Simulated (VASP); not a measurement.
Band gaps of GeO2 (rutile) from VASP (PAW), without and with spin-orbit coupling. Semilocal levels are at their own relaxed cell, hybrids and mBJ at PBE's; 0.00 means no gap at that level.

The cell of the PBE run:

Space group P4₂/mnm (No. 136); a = 4.486 Å, b = 4.486 Å, c = 2.909 Å, α = 90.00°, β = 90.00°, γ = 90.00°

| atom | site | symmetry | x | y | z |
|---|---|---|---|---|---|
| Ge | 2a | m.mm | 0.0000 | 0.0000 | 0.0000 |
| O | 4f | m.2m | 0.3069 | 0.3069 | 0.0000 |

| level | gap without SOC (eV) | gap with SOC (eV) | shift (eV) |
|---|---|---|---|
| PBE | 1.19 | ___ | ___ |
| PBEsol | 1.57 | ___ | ___ |

Q: Complete the blanks.

A: 
- PBE, gap with SOC (eV): 1.19
- PBE, shift (eV): +0.00
- PBEsol, gap with SOC (eV): 1.57
- PBEsol, shift (eV): +0.00

Only levels that ran to the end are used. Left out are those held back, those with too coarse a band path, GW runs whose mesh misses a band edge, hybrids' fits of cells that aren't cubic and levels without matching references; a question may draw on a part of the rest.

The compound is GeO2 in the rutile structure.
